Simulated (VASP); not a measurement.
Here is the system:

```xyz
2
Lattice="3.0298 0.0000 0.0000 0.0000 3.0298 0.0000 0.0000 0.0000 3.0298" Properties=species:S:1:pos:R:3 pbc="T T T"
Cr     0.0000     0.0000     0.0000
Cr     1.5149     1.5149     1.5149
```

Computed with PBE GGA, VASP's PBE PAW potentials (set 64) (plane waves; VASP). Numerical set-up: 420 eV cut-off, 13×13×13 Γ-centred mesh, Fermi-Dirac smearing of 0.10 eV, potentials Cr_pv.

Energy and stress use the plane-wave basis of the starting cell. The run has a spin-polarised start. Other spin orders were not tried in this run.

Question: The ions, cell shape and volume are relaxed. Which structure does the run end with?

Answer: 
```xyz
2
Lattice="2.8452 0.0000 0.0000 0.0000 2.8452 0.0000 0.0000 0.0000 2.8452" Properties=species:S:1:pos:R:3 pbc="T T T"
Cr     0.0000     0.0000     0.0000
Cr     1.4226     1.4226     1.4226
```
Space group Im-3m (229), at a tolerance of 0.03 Å. The cell ends with 0.00 μB, on the sites 0.00 0.00 μB. This is the nonmagnetic state; bcc Cr's ground state is antiferromagnetic.

Question: How do energy and volume change from the first to the last step?

Answer: The energy (σ→0) changes by -295.7 meV/atom and the volume by -17.2 %, in 5 ionic steps.

The structure comes from a computed database's Cr entry, with the cell rescaled for the start, so the changes in energy and volume depend on that scaling; how it stands against other phases isn't given here. This run relaxes it. Symmetry was kept, so distortions that lower it aren't found. The run is one of a series of settings (EDIFF = 1E-09, EDIFFG = -0.005, ENCUT = 420, IBRION = 2, ISIF = 3, NSW = 50, KPOINTS 13×13×13 Γ-centred mesh against the base run), some of them coarse on purpose.
